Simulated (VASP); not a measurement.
# AlH₃S: convergence, molecular dynamics at constant energy

AlH₃S, molecule in box, 5 atoms in the cell. PBE, molecular dynamics; PAW potentials Al, S, H (PBE set). VASP 6.6.1.

Wanted: spread of the conserved energy within 1 meV/atom.

Ensemble: NVE; Temperature set (K): 600; Hydrogen mass (amu): natural.

POSCAR:
```
AlH3S
1.0
   13.0000000000      0.0000000000      0.0000000000
    0.0000000000     11.0000000000      0.0000000000
    0.0000000000      0.0000000000     12.0000000000
Al S H
1 1 3
Direct
    0.4544538500      0.4939863600      0.5068500000
    0.5887000000      0.4686318200      0.6133750000
    0.3494076900      0.4407227300      0.5512500000
    0.4679153800      0.5630954500      0.3922916700
    0.6525923100      0.5259863600      0.5427416700
```

## Time step (fs)

| Time step (fs) | Spread of the conserved energy (meV/atom) | Time (s) |
|---|---|---|
| 3 | 13.3 | 29 |
| 2 | 3.6 | 36 |
| 1.5 | 1.7 | 38 |
| 1 | 0.7 | 48 |
| 0.75 | 0.4 | 51 |
| 0.5 | 0.2 | 63 |
| 0.25 (reference) | 0.0 | 119 |

Chosen: 1, the loosest value from which every tighter one stays within the tolerance.

## All choices together

| Input | Spread of the conserved energy (meV/atom) | Time (s) |
|---|---|---|
| chosen settings | 0.7 | 48 |
| reference settings throughout | 0.0 | 119 |

The tolerance is met.

## The input

INCAR:
```
GGA      = PE             # functional
PREC     = Normal         # precision mode
ENCUT    = 260            # plane-wave cutoff, eV
EDIFF    = 1E-6           # SCF threshold, eV
NELMIN   = 4            
NELM     = 60             # most SCF steps
ALGO     = Normal         # electronic algorithm
LREAL    = Auto         
LASPH    = T              # aspherical terms in the spheres
ISMEAR   = 0              # smearing method
SIGMA    = 0.05           # smearing width, eV
ISYM     = 0            
LWAVE    = F              # write WAVECAR
LCHARG   = F              # write CHGCAR
IBRION   = 0              # ionic algorithm
NSW      = 40             # ionic steps
POTIM    = 1.0            # step
TEBEG    = 600          
MDALGO   = 1            
ANDERSEN_PROB= 0.0          
ISIF     = 0              # what is computed and relaxed
RANDOM_SEED= 732765 0 0   
NCORE    = 4             
```

KPOINTS:
```
k-points
0
Gamma
  1 1 1
```

Commands:
```
cat potpaw_PBE.64/Al/POTCAR potpaw_PBE.64/S/POTCAR potpaw_PBE.64/H/POTCAR > POTCAR
mpirun -np 4 vasp_gam > vasp.out
```

Limits: 40 fs of 5 atoms are too short for converged averages.

The chosen input took VASP 6.6.1 48 s on 4 cores (AMD EPYC 9R45 (Zen 5)), a shared host.

## An input that fails: time step far too long

It runs to its end, but gives no usable result.

Changed tags against the starting input:
```
- NSW = 80
- POTIM = 0.5
+ NSW = 20
+ POTIM = 5
```
